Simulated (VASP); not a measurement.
Calculation: eigenvalue-self-consistent GW0 on PBE orbitals, VASP's PBE PAW potentials (set 64) (plane waves; VASP).

VASP ran on this input.

**KPOINTS**
```
kpoints
0
Gamma
 4 4 4
```

INCAR:
```
SYSTEM=SrSe
PREC=Normal; ENCUT=500; LREAL=.FALSE.
LASPH=.TRUE.; NBANDS=160
ALGO=EVGW0
ISMEAR=0; SIGMA=0.01
GGA=PE
LWAVE=.FALSE.; LCHARG=.FALSE.
NELMGW=4; NOMEGA=64; ENCUTGW=200
NBANDSGW=16; LSPECTRALGW=.TRUE.
```

**POSCAR**
```
SrSe
1
    0.0000000000     3.1200000000     3.1200000000
    3.1200000000     0.0000000000     3.1200000000
    3.1200000000     3.1200000000     0.0000000000
Sr Se
1 1
Direct
  0.0000000000   0.0000000000   0.0000000000
  0.5000000000   0.5000000000   0.5000000000
```

POTCAR, in this order: Sr_sv_GW Se_GW (PBE.64 set). Program: vasp_std. Read from the step before: WAVECAR, WAVEDER.

Output

OUTCAR:
```
 ion  position               nearest neighbor table
   1  0.000  0.000  0.000-   2 3.12   2 3.12   2 3.12   2 3.12   2 3.12   2 3.12
   2  0.500  0.500  0.500-   1 3.12   1 3.12   1 3.12   1 3.12   1 3.12   1 3.12
  LATTYP: Found a face centered cubic cell.
 ALAT       =     6.2400000000
 Subroutine PRICEL returns:
 Original cell was already a primitive cell.
 Subroutine GETGRP returns: Found 48 space group operations
The static configuration has the point symmetry O_h .
The dynamic configuration has the point symmetry O_h .
 Subroutine INISYM returns: Found 48 space group operations
 Subroutine IBZKPT returns following result:
 Found      8 irreducible k-points:

 Following reciprocal coordinates:
            Coordinates               Weight
  0.000000  0.000000  0.000000      1.000000
  0.250000  0.000000  0.000000      8.000000
  0.500000  0.000000  0.000000      4.000000
  0.250000  0.250000  0.000000      6.000000
  0.500000  0.250000  0.000000     24.000000
 -0.250000  0.250000  0.000000     12.000000
  0.500000  0.500000  0.000000      3.000000
 -0.250000  0.500000  0.250000      6.000000
 Subroutine IBZKPT_HF returns following result:
   k-points           NKPTS =      8   k-points in BZ     NKDIM =     64   number of bands    NBANDS=    160
   number of dos      NEDOS =    301   number of ions     NIONS =      2
   total plane-waves  NPLWV =  13824
   dimension x,y,z NGX =    24 NGY =   24 NGZ =   24
   dimension x,y,z NGXF=    48 NGYF=   48 NGZF=   48
   ions per type =               1   1
   PREC   = normal    normal or accurate (medium, high low for compatibility)
   ISTART =      1    job   : 0-new  1-cont  2-samecut
   ICHARG =      0    charge: 1-file 2-atom 10-const
   ISPIN  =      1    spin polarized calculation?
   LNONCOLLINEAR =      F non collinear calculations
   LSORBIT =      F    spin-orbit coupling
   INIWAV =      1    electr: 0-lowe 1-rand  2-diag
   ENCUT  =  500.0 eV  36.75 Ry    6.06 a.u.   8.04  8.04  8.04*2*pi/ulx,y,z
   NELM   =     60;   NELMIN=  2; NELMDL=  0     # of ELM steps
...
```

OSZICAR:
```
energies w=
    0.000    0.000    0.880    0.000    1.759    0.000    2.633    0.000
    3.502    0.000    4.363    0.000    5.216    0.000    6.059    0.000
    6.892    0.000    7.713    0.000    8.524    0.000    9.323    0.000
   10.111    0.000   10.889    0.000   11.657    0.000   12.416    0.000
   13.167    0.000   13.911    0.000   14.650    0.000   15.384    0.000
   16.115    0.000   16.845    0.000   17.575    0.000   18.307    0.000
   19.042    0.000   19.783    0.000   20.531    0.000   21.288    0.000
   22.058    0.000   22.842    0.000   23.642    0.000   24.462    0.000
   25.305    0.000   26.174    0.000   27.073    0.000   28.007    0.000
   28.980    0.000   29.998    0.000   31.067    0.000   32.194    0.000
   33.388    0.000   34.657    0.000   36.013    0.000   37.469    0.000
   39.040    0.000   40.746    0.000   42.608    0.000   44.654    0.000
   46.916    0.000   49.436    0.000   52.266    0.000   55.472    0.000
   59.139    0.000   63.379    0.000   68.342    0.000   74.234    0.000
   81.345    0.000   90.096    0.000  101.126    0.000  115.446    0.000
  134.767    0.000  162.221    0.000  204.236    0.000  276.403    0.000
NQ=   1    0.0000    0.0000    0.0000,
 performed        196000 updates of chi_q(r,r)
NQ=   2    0.2500    0.0000    0.0000,
 performed        576000 updates of chi_q(r,r)
NQ=   3    0.5000    0.0000    0.0000,
 performed        864000 updates of chi_q(r,r)
NQ=   4    0.2500    0.2500    0.0000,
 performed       1209000 updates of chi_q(r,r)
NQ=   5    0.5000    0.2500    0.0000,
 performed       1671000 updates of chi_q(r,r)
NQ=   6   -0.2500    0.2500    0.0000,
 performed       2082000 updates of chi_q(r,r)
NQ=   7    0.5000    0.5000    0.0000,
 performed       2350000 updates of chi_q(r,r)
NQ=   8   -0.2500    0.5000    0.2500,
 performed       2700000 updates of chi_q(r,r)
 resolving degeneracies of screened two electron integrals
NQ=   1    0.0000    0.0000    0.0000,
 performed        196000 updates of chi_q(r,r)
NQ=   2    0.2500    0.0000    0.0000,
 performed        576000 updates of chi_q(r,r)
NQ=   3    0.5000    0.0000    0.0000,
 performed        864000 updates of chi_q(r,r)
NQ=   4    0.2500    0.2500    0.0000,
 performed       1209000 updates of chi_q(r,r)
NQ=   5    0.5000    0.2500    0.0000,
 performed       1671000 updates of chi_q(r,r)
NQ=   6   -0.2500    0.2500    0.0000,
 performed       2082000 updates of chi_q(r,r)
NQ=   7    0.5000    0.5000    0.0000,
 performed       2350000 updates of chi_q(r,r)
NQ=   8   -0.2500    0.5000    0.2500,
 performed       2700000 updates of chi_q(r,r)
 resolving degeneracies of screened two electron integrals
NQ=   1    0.0000    0.0000    0.0000,
 performed        196000 updates of chi_q(r,r)
NQ=   2    0.2500    0.0000    0.0000,
 performed        576000 updates of chi_q(r,r)
NQ=   3    0.5000    0.0000    0.0000,
 performed        864000 updates of chi_q(r,r)
NQ=   4    0.2500    0.2500    0.0000,
 performed       1209000 updates of chi_q(r,r)
NQ=   5    0.5000    0.2500    0.0000,
 performed       1671000 updates of chi_q(r,r)
NQ=   6   -0.2500    0.2500    0.0000,
 performed       2082000 updates of chi_q(r,r)
NQ=   7    0.5000    0.5000    0.0000,
 performed       2350000 updates of chi_q(r,r)
NQ=   8   -0.2500    0.5000    0.2500,
 performed       2700000 updates of chi_q(r,r)
 resolving degeneracies of screened two electron integrals
NQ=   1    0.0000    0.0000    0.0000,
 performed        196000 updates of chi_q(r,r)
NQ=   2    0.2500    0.0000    0.0000,
 performed        576000 updates of chi_q(r,r)
NQ=   3    0.5000    0.0000    0.0000,
 performed        864000 updates of chi_q(r,r)
NQ=   4    0.2500    0.2500    0.0000,
 performed       1209000 updates of chi_q(r,r)
NQ=   5    0.5000    0.2500    0.0000,
 performed       1671000 updates of chi_q(r,r)
NQ=   6   -0.2500    0.2500    0.0000,
 performed       2082000 updates of chi_q(r,r)
NQ=   7    0.5000    0.5000    0.0000,
 performed       2350000 updates of chi_q(r,r)
NQ=   8   -0.2500    0.5000    0.2500,
 performed       2700000 updates of chi_q(r,r)
 resolving degeneracies of screened two electron integrals
```

OUTCAR:
```


 k-point   1 :       0.0000    0.0000    0.0000
  band No. old QP-enery  QP-energies   sigma(KS)   T+V_ion+V_H  V^pw_x(r,r')   Z            occupation Imag(sigma)

      1     -33.2932     -33.3533     -19.4543     -13.9385     -28.9657       0.6034       2.0000       0.8351
      2     -15.7444     -15.7700     -19.0105       3.2316     -23.0676       0.7424       2.0000       0.2517
      3     -15.7444     -15.7700     -19.0105       3.2316     -23.0676       0.7424       2.0000       0.2517
      4     -15.7444     -15.7700     -19.0105       3.2316     -23.0676       0.7424       2.0000       0.2517
      5     -10.0161     -10.0358     -13.7941       3.7488     -19.7660       0.6753       2.0000       1.2123
      6       1.3274       1.3203     -13.0823      14.4005     -14.6475       0.7700       2.0000       0.1094
      7       1.3274       1.3203     -13.0823      14.4005     -14.6475       0.7700       2.0000       0.1094
      8       1.3274       1.3203     -13.0823      14.4005     -14.6475       0.7700       2.0000       0.1094
      9       5.9147       5.9153      -7.9321      13.8476      -4.2836       0.7995       0.0000      -0.1086
     10       7.2451       7.2467      -8.5594      15.8065      -4.5350       0.7881       0.0000      -0.1321
     11       7.2451       7.2467      -8.5594      15.8065      -4.5350       0.7881       0.0000      -0.1321
     12       7.2451       7.2467      -8.5594      15.8065      -4.5350       0.7881       0.0000      -0.1321
     13       8.2989       8.3007      -9.7486      18.0498      -5.7514       0.7871       0.0000      -0.1244
     14       8.2989       8.3007      -9.7486      18.0498      -5.7514       0.7871       0.0000      -0.1244
     15      11.3476      11.3490      -6.0332      17.3826      -1.4587       0.7863       0.0000      -0.3594
     16      18.1101      18.1105     -10.8988      29.0094      -5.2532       0.7746       0.0000      -0.8330

 k-point   2 :       0.2500    0.0000    0.0000
  band No. old QP-enery  QP-energies   sigma(KS)   T+V_ion+V_H  V^pw_x(r,r')   Z            occupation Imag(sigma)

      1     -33.2867     -33.3462     -19.4597     -13.9253     -28.9701       0.6056       2.0000       0.8375
      2     -15.8458     -15.8728     -18.6880       2.8054     -22.9243       0.7344       2.0000       0.3488
      3     -15.7490     -15.7747     -18.9971       3.2134     -23.0533       0.7420       2.0000       0.2475
      4     -15.7490     -15.7747     -18.9971       3.2134     -23.0533       0.7420       2.0000       0.2475
      5      -9.6807      -9.6995     -14.2157       4.5078     -19.9512       0.6898       2.0000       1.1300
      6      -0.4093      -0.4175     -11.7941      11.3739     -13.6430       0.7559       2.0000       0.1477
      7       0.6847       0.6771     -12.6675      13.3423     -14.3250       0.7634       2.0000       0.1201
      8       0.6847       0.6771     -12.6675      13.3423     -14.3250       0.7634       2.0000       0.1201
      9       6.8907       6.8919      -7.9870      14.8792      -4.1524       0.7910       0.0000      -0.1245
     10       8.1918       8.1937      -8.8613      17.0556      -4.6145       0.7781       0.0000      -0.1510
     11       8.1918       8.1937      -8.8613      17.0556      -4.6145       0.7781       0.0000      -0.1510
     12       8.5328       8.5341      -9.2790      17.8135      -5.2053       0.7724       0.0000      -0.1523
     13       9.8898       9.8922     -10.2695      20.1624      -5.9747       0.7702       0.0000      -0.1560
     14       9.8898       9.8922     -10.2695      20.1624      -5.9747       0.7702       0.0000      -0.1560
     15      13.3555      13.3576      -8.7130      22.0712      -3.7033       0.7631       0.0000      -0.4031
     16      14.8281      14.8302      -9.4587      24.2896      -4.2888       0.7595       0.0000      -0.4626

 k-point   3 :       0.5000    0.0000    0.0000
  band No. old QP-enery  QP-energies   sigma(KS)   T+V_ion+V_H  V^pw_x(r,r')   Z            occupation Imag(sigma)

      1     -33.2806     -33.3391     -19.4648     -13.9122     -28.9744       0.6072       2.0000       0.8399
      2     -15.9466     -15.9744     -18.4288       2.4442     -22.8097       0.7321       2.0000       0.4295
      3     -15.7529     -15.7789     -18.9834       3.1954     -23.0388       0.7403       2.0000       0.2422
      4     -15.7529     -15.7789     -18.9834       3.1954     -23.0388       0.7403       2.0000       0.2422
      5      -9.3186      -9.3359     -14.6100       5.2668     -20.1324       0.7075       2.0000       1.0531
      6      -1.5534      -1.5630     -11.3702       9.8038     -13.6690       0.7379       2.0000       0.2085
      7       0.1863       0.1783     -12.4812      12.6569     -14.2926       0.7564       2.0000       0.1347
      8       0.1863       0.1783     -12.4812      12.6569     -14.2926       0.7564       2.0000       0.1347
      9       7.4976       7.4986      -7.4761      14.9749      -3.7869       0.7942       0.0000      -0.1261
     10       9.4268       9.4292      -9.6043      19.0343      -4.9602       0.7548       0.0000      -0.2041
     11      10.0137      10.0167      -9.8092      19.8268      -4.9567       0.7533       0.0000      -0.2165
     12      10.0137      10.0167      -9.8092      19.8268      -4.9567       0.7533       0.0000      -0.2165
     13      11.2571      11.2588      -8.1351      19.3943      -3.8563       0.7775       0.0000      -0.2060
     14      11.2571      11.2588      -8.1351      19.3943      -3.8563       0.7775       0.0000      -0.2060
     15      12.8747      12.8786     -11.7336      24.6137      -6.5446       0.7334       0.0000      -0.2924
     16      12.8747      12.8786     -11.7336      24.6137      -6.5446       0.7334       0.0000      -0.2924

 k-point   4 :       0.2500    0.2500    0.0000
  band No. old QP-enery  QP-energies   sigma(KS)   T+V_ion+V_H  V^pw_x(r,r')   Z            occupation Imag(sigma)

      1     -33.2857     -33.3444     -19.4613     -13.9211     -28.9714       0.6069       2.0000       0.8387
      2     -15.8310     -15.8579     -18.7539       2.8863     -22.9409       0.7342       2.0000       0.3156
      3     -15.7832     -15.8094     -18.9650       3.1463     -23.0358       0.7385       2.0000       0.2593
      4     -15.7832     -15.8094     -18.9650       3.1463     -23.0358       0.7385       2.0000       0.2593
      5      -9.6907      -9.7097     -14.1546       4.4361     -19.9286       0.6842       2.0000       1.1403
      6      -0.5416      -0.5502     -11.9604      11.4073     -13.9487       0.7505       2.0000       0.1579
      7       0.8906       0.8832     -12.8095      13.6904     -14.4574       0.7654       2.0000       0.1159
      8       0.8906       0.8832     -12.8095      13.6904     -14.4574       0.7654       2.0000       0.1159
      9       5.9242       5.9251      -7.9643      13.8896      -4.2401       0.7956       0.0000      -0.1165
     10       7.5089       7.5101      -8.6711      16.1814      -4.7606       0.7900       0.0000      -0.1238
     11       8.8439       8.8460      -9.9688      18.8153      -5.8373       0.7824       0.0000      -0.1328
     12       9.3747       9.3772      -9.4529      18.8308      -4.9271       0.7650       0.0000      -0.1836
     13       9.3747       9.3772      -9.4529      18.8308      -4.9271       0.7650       0.0000      -0.1836
     14      11.5245      11.5269      -9.8213      21.3489      -5.2170       0.7591       0.0000      -0.2515
     15      13.4498      13.4530     -10.0620      23.5162      -4.9414       0.7445       0.0000      -0.3264
     16      14.4138      14.4155      -9.0267      23.4428      -4.0438       0.7667       0.0000      -0.4249

 k-point   5 :       0.5000    0.2500    0.0000
  band No. old QP-enery  QP-energies   sigma(KS)   T+V_ion+V_H  V^pw_x(r,r')   Z            occupation Imag(sigma)

      1     -33.2802     -33.3382     -19.4666     -13.9081     -28.9755       0.6139       2.0000       0.8414
      2     -15.9125     -15.9400     -18.6325       2.6825     -22.8809       0.7316       2.0000       0.3558
      3     -15.8215     -15.8482     -18.9033       3.0454     -22.9921       0.7352       2.0000       0.2653
      4     -15.7885     -15.8149     -18.9517       3.1274     -23.0226       0.7377       2.0000       0.2547
      5      -9.4772      -9.4950     -14.3367       4.8339     -20.0113       0.6978       2.0000       1.1017
      6      -0.8553      -0.8642     -11.7960      10.9288     -13.8928       0.7485       2.0000       0.1692
      7       0.0434       0.0353     -12.3442      12.3770     -14.1969       0.7589       2.0000       0.1364
      8       0.4232       0.4154     -12.6464      13.0593     -14.4189       0.7609       2.0000       0.1275
      9       6.5802       6.5812      -8.2632      14.8446      -4.4626       0.7912       0.0000      -0.1232
     10       9.2657       9.2676      -9.0290      18.2972      -4.7298       0.7712       0.0000      -0.1747
     11      10.1505      10.1532      -9.4153      19.5693      -4.7324       0.7608       0.0000      -0.2026
     12      10.4737      10.4768     -10.0928      20.5706      -5.2717       0.7536       0.0000      -0.2138
     13      10.4454      10.4482     -10.2311      20.6801      -5.6826       0.7630       0.0000      -0.1855
     14      10.6311      10.6334      -9.3933      20.0273      -4.9489       0.7675       0.0000      -0.1841
     15      12.3814      12.3843     -10.2038      22.5891      -5.3186       0.7533       0.0000      -0.2957
     16      13.3107      13.3126      -8.6197      21.9328      -3.8383       0.7688       0.0000      -0.3508

 k-point   6 :      -0.2500    0.2500    0.0000
  band No. old QP-enery  QP-energies   sigma(KS)   T+V_ion+V_H  V^pw_x(r,r')   Z            occupation Imag(sigma)

      1     -33.2804     -33.3397     -19.4654     -13.9123     -28.9742       0.6094       2.0000       0.8401
      2     -15.8841     -15.9113     -18.5930       2.6718     -22.8776       0.7338       2.0000       0.3728
      3     -15.8323     -15.8593     -18.9038       3.0346     -22.9934       0.7323       2.0000       0.2702
      4     -15.7540     -15.7800     -18.9834       3.1942     -23.0402       0.7393       2.0000       0.2424
      5      -9.4576      -9.4751     -14.4178       4.9352     -20.0475       0.7020       2.0000       1.0887
...
```
(Selected blocks of OUTCAR.)

The mesh is coarse and the basis finite, so the quasiparticle values are not converged.

The compound is SrSe in the rock salt structure. The cell was not relaxed at this level. The k-mesh is coarse (spacing up to 0.44 per Å, 2π included), so the numbers may not be converged in it.
